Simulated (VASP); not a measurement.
OSZICAR of a VASP run on SbSi63:

### OSZICAR
```
       N       E                     dE             d eps       ncg     rms          rms(c)
DAV:   1    -0.381890016555E+03   -0.38189E+03   -0.14287E+01   648   0.855E+00    0.252E+01
DAV:   2    -0.382008960328E+03   -0.11894E+00   -0.35838E-01   783   0.138E+00    0.180E+01
DAV:   3    -0.381995586775E+03    0.13374E-01   -0.14826E-02   720   0.235E-01    0.111E+01
DAV:   4    -0.381989389187E+03    0.61976E-02   -0.23895E-03   702   0.983E-02    0.657E+00
DAV:   5    -0.381987202082E+03    0.21871E-02   -0.70776E-04   693   0.542E-02    0.386E+00
DAV:   6    -0.381986476972E+03    0.72511E-03   -0.24998E-04   693   0.324E-02    0.226E+00
DAV:   7    -0.381986239445E+03    0.23753E-03   -0.94693E-05   675   0.198E-02    0.132E+00
DAV:   8    -0.381986172374E+03    0.67071E-04   -0.31683E-05   495   0.116E-02    0.774E-01
DAV:   9    -0.381986157427E+03    0.14946E-04   -0.14327E-05   387   0.786E-03    0.452E-01
DAV:  10    -0.381986156733E+03    0.69418E-06   -0.58191E-06   360   0.496E-03
   1 F= -.38198616E+03 E0= -.38198615E+03  d E =-.100273E-04  mag=     1.0000
```

Which electronic solver shows in the log?

It is blocked Davidson (ALGO = Normal, or the opening steps of other solvers). The INCAR had ALGO = Normal.

How was spin treated?

Collinear spin (ISPIN = 2): the summary line carries one mag value, 1.00 μB in the cell.

Can the final energy be trusted as converged?

Self-consistency was reached. It stopped with EDIFF = 1E-5, NELM = 50 (HSE06 screened hybrid, plane waves, VASP's PBE PAW potentials (set 64)). The cell is charged, with a uniform compensating background. The supercell is sampled at Γ alone, which is coarse: total energies, pressure and levels can be off, energies of defects by several tenths of an eV.

The cell is a supercell with a defect, built from Si (diamond): Sb_Si, charge -2. The cell's shape comes from a PBE relaxation. The total moment is imposed (NUPDOWN), so this need not be the lowest spin state.
